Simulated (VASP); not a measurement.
Computed with PBE GGA, VASP's PBE PAW potentials (set 64) (plane waves; VASP).

VASP ran on this input.

**POSCAR**
```
LaScO3
5.8168780
  1.0000000000   0.0000000000   0.0000000000
  0.0000000000   1.3960916835   0.0000000000
  0.0000000000   0.0000000000   0.9795866442
La Sc O
4 4 12
Cart
  0.9553800000   0.3490229209   0.0112260629
  0.0446200000   1.0470687627   0.9683605813
  0.5446200000   1.0470687627   0.5010193851
  0.4553800000   0.3490229209   0.4785672592
  0.5000000000   0.0000000000   0.0000000000
  0.0000000000   0.0000000000   0.4897933221
  0.0000000000   0.6980458418   0.4897933221
  0.5000000000   0.6980458418   0.0000000000
  0.5337700000   0.3490229209   0.8811185948
  0.4662300000   1.0470687627   0.0984680495
  0.9662300000   1.0470687627   0.3913252726
  0.0337700000   0.3490229209   0.5882613716
  0.2962800000   1.3213728566   0.6892567546
  0.7037200000   0.0747188269   0.2903298896
  0.2037200000   0.0747188269   0.1994634325
  0.7962800000   1.3213728566   0.7801232117
  0.7962800000   0.7727646687   0.7801232117
  0.2037200000   0.6233270149   0.1994634325
  0.7037200000   0.6233270149   0.2903298896
  0.2962800000   0.7727646687   0.6892567546
```

**KPOINTS**
```
Automatic mesh
0
Gamma
  5 4 5
0 0 0
```

### INCAR
```
ALGO = Normal
EDIFF = 1E-01
ENCUT = 400
GGA = PE
ISIF = 2
ISMEAR = 0
LASPH = .True.
LCHARG = .False.
LMAXMIX = 6
LREAL = Auto
LWAVE = .False.
NELM = 100
PREC = Accurate
SIGMA = 0.01
SYSTEM = LaScO3
```

POTCAR, in this order: La Sc_sv O (PBE.64 set). Program: vasp_std.

Output of the run:

File OSZICAR:
```
       N       E                     dE             d eps       ncg     rms          rms(c)
DAV:   1     0.278068765871E+04    0.27807E+04   -0.52686E+04  5248   0.204E+03
DAV:   2     0.778936889974E+03   -0.20018E+04   -0.18970E+04  6640   0.681E+02
DAV:   3     0.115179513995E+03   -0.66376E+03   -0.62973E+03  8400   0.367E+02
DAV:   4    -0.142958972114E+03   -0.25814E+03   -0.24776E+03  8560   0.178E+02
DAV:   5    -0.201932008406E+03   -0.58973E+02   -0.58643E+02  9944   0.770E+01    0.377E+01
DAV:   6    -0.173189824730E+03    0.28742E+02   -0.17180E+02  8520   0.621E+01    0.153E+01
DAV:   7    -0.175078543786E+03   -0.18887E+01   -0.25206E+01 10128   0.291E+01    0.854E+00
DAV:   8    -0.175285019239E+03   -0.20648E+00   -0.81406E+00  9720   0.124E+01    0.463E+00
DAV:   9    -0.174913775879E+03    0.37124E+00   -0.36713E+00  7920   0.866E+00    0.701E-01
DAV:  10    -0.174918447976E+03   -0.46721E-02   -0.25251E-01  4432   0.454E+00
   1 F= -.17491845E+03 E0= -.17491845E+03  d E =-.357555E-34
```

### OUTCAR
```
------------------------ aborting loop because EDIFF is reached ----------------------------------------
  FORCE on cell =-STRESS in cart. coord.  units (eV):
  Direction    XX          YY          ZZ          XY          YZ          ZX
  --------------------------------------------------------------------------------------
  Total       -5.6728585     -5.9349960     -6.2282355      0.0000000      0.0000000      0.0000000
  in kB      -33.7664865    -35.3268042    -37.0722500      0.0000000      0.0000000      0.0000000
  external PRESSURE =     -35.3885136 kB  Pullay stress =       0.0000000 kB
  volume of cell :      269.17
      direct lattice vectors                 reciprocal lattice vectors
     5.816878000  0.000000000  0.000000000     0.171913525  0.000000000  0.000000000
     0.000000000  8.120895000  0.000000000     0.000000000  0.123139137  0.000000000
     0.000000000  0.000000000  5.698136000     0.000000000  0.000000000  0.175495987
  FREE ENERGIE OF THE ION-ELECTRON SYSTEM (eV)
  ---------------------------------------------------
  free  energy   TOTEN  =      -174.9184479755 eV

  energy  without entropy=     -174.9184479755  energy(sigma->0) =     -174.91844798
```
(Selected blocks of OUTCAR.)

OUTCAR:
```
 val. band max:        4.9368142544   @ k =   0.0000   0.0000   0.0000

 cond. band min:       8.9114052055   @ k =   0.0000   0.0000   0.0000


 Fermi energy:         5.0202010960

 k-point     1 :       0.0000    0.0000    0.0000
  band No.  band energies     occupation
      1     -41.8525      2.00000
      2     -41.8498      2.00000
      3     -41.8475      2.00000
      4     -41.8449      2.00000
      5     -24.9281      2.00000
      6     -24.8994      2.00000
      7     -24.8415      2.00000
      8     -24.8123      2.00000
      9     -20.7063      2.00000
     10     -20.6754      2.00000
     11     -20.6745      2.00000
     12     -20.6721      2.00000
     13     -20.6693      2.00000
     14     -20.6470      2.00000
     15     -20.5697      2.00000
     16     -20.5481      2.00000
     17     -20.5467      2.00000
     18     -20.5446      2.00000
     19     -20.5389      2.00000
     20     -20.5293      2.00000
     21     -11.9767      2.00000
     22     -11.5679      2.00000
     23     -11.5598      2.00000
     24     -11.5116      2.00000
     25     -11.3555      2.00000
     26     -11.2533      2.00000
     27     -11.0433      2.00000
     28     -11.0384      2.00000
     29     -10.7820      2.00000
     30     -10.7558      2.00000
     31     -10.4396      2.00000
     32     -10.4128      2.00000
     33      -8.6622      2.00000
     34      -8.6500      2.00000
     35      -8.5735      2.00000
     36      -8.5515      2.00000
     37      -8.5076      2.00000
     38      -8.2677      2.00000
     39      -8.1468      2.00000
     40      -7.9343      2.00000
     41      -7.8567      2.00000
     42      -7.6153      2.00000
     43      -7.5835      2.00000
     44      -7.3127      2.00000
     45       1.5840      2.00000
     46       1.8324      2.00000
     47       1.8572      2.00000
     48       1.8876      2.00000
     49       2.3583      2.00000
     50       2.4860      2.00000
     51       2.5444      2.00000
...
```

At this cut-off the stress carries a Pulay error, which pulls relaxed volumes low.

The structure comes from a computed database's LaScO3 entry; how it stands against other phases isn't given here. The cell was not relaxed at this level. The run is one of a series of settings (EDIFF = 1E-01 against the base run), some of them coarse on purpose.
